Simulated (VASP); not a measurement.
Calculation: PBEsol GGA, VASP's PBE PAW potentials (set 64) (plane waves; VASP).

VASP input:

### KPOINTS
```
K-points
0
Gamma
 9 9 6
0 0 0
```

### POSCAR
```
MnSb
1
    1.9243288631    -3.3330354345     0.0000000000
    1.9243288631     3.3330354345     0.0000000000
    0.0000000000     0.0000000000     5.2635580431
Mn Sb
2 2
Direct
  0.0000000000   0.0000000000   0.5000000000
  0.0000000000   0.0000000000   0.0000000000
  0.3333330000   0.6666670000   0.2500000000
  0.6666670000   0.3333330000   0.7500000000
```

**INCAR**
```
SYSTEM = MnSb
PREC = Accurate
ENCUT = 500
EDIFF = 1E-6
NELM = 100
ALGO = Normal
LREAL = .FALSE.
LASPH = .TRUE.
ISMEAR = 1
SIGMA = 0.1
GGA = PS
LMAXMIX = 4
ISPIN = 2
MAGMOM = 2.8 2.8 -0.1 -0.1
LORBIT = 10
LWAVE = .FALSE.
LCHARG = .FALSE.
IBRION = 2
ISIF = 3
NSW = 40
EDIFFG = -0.02
PSTRESS = 200
```

POTCAR, in this order: Mn_pv Sb (PBE.64 set). Program: vasp_std.

Energy and stress use the plane-wave basis of the starting cell. Unless said otherwise, spin-orbit coupling is left out, though it shifts the bands of the heavy elements here.

Task: Estimate the energy per atom (σ→0), cell moment, volume per atom, band gap (on the k-mesh).

Result: 
```yaml
energy per atom (σ→0): -6.976 eV/atom
cell_moment: 4.00 μB
band gap (on the k-mesh): none (metal, semimetal or under 0.01 eV)
volume_per_atom: 15.85 Å³/atom
```

### OSZICAR
```
...
   6 F= -.19988035E+02 E0= -.19987189E+02  d E =-.195692E-03  mag=     3.9966
       N       E                     dE             d eps       ncg     rms          rms(c)
DAV:   1    -0.279048316194E+02   -0.86154E-03   -0.11379E-02  5015   0.838E-01    0.157E-01
DAV:   2    -0.279044899433E+02    0.34168E-03   -0.46552E-04  5504   0.226E-01    0.741E-02
DAV:   3    -0.279044206439E+02    0.69299E-04   -0.19334E-04  5285   0.127E-01    0.463E-02
DAV:   4    -0.279044130313E+02    0.76126E-05   -0.58289E-05  5161   0.854E-02    0.161E-02
DAV:   5    -0.279044136979E+02   -0.66663E-06   -0.44675E-06  4543   0.206E-02
   7 F= -.19988065E+02 E0= -.19987200E+02  d E =-.225628E-03  mag=     4.0022
```

The compound is MnSb in the NiAs type structure. This run relaxes it under an external pressure of 20 GPa. Symmetry was kept, so distortions that lower it aren't found.
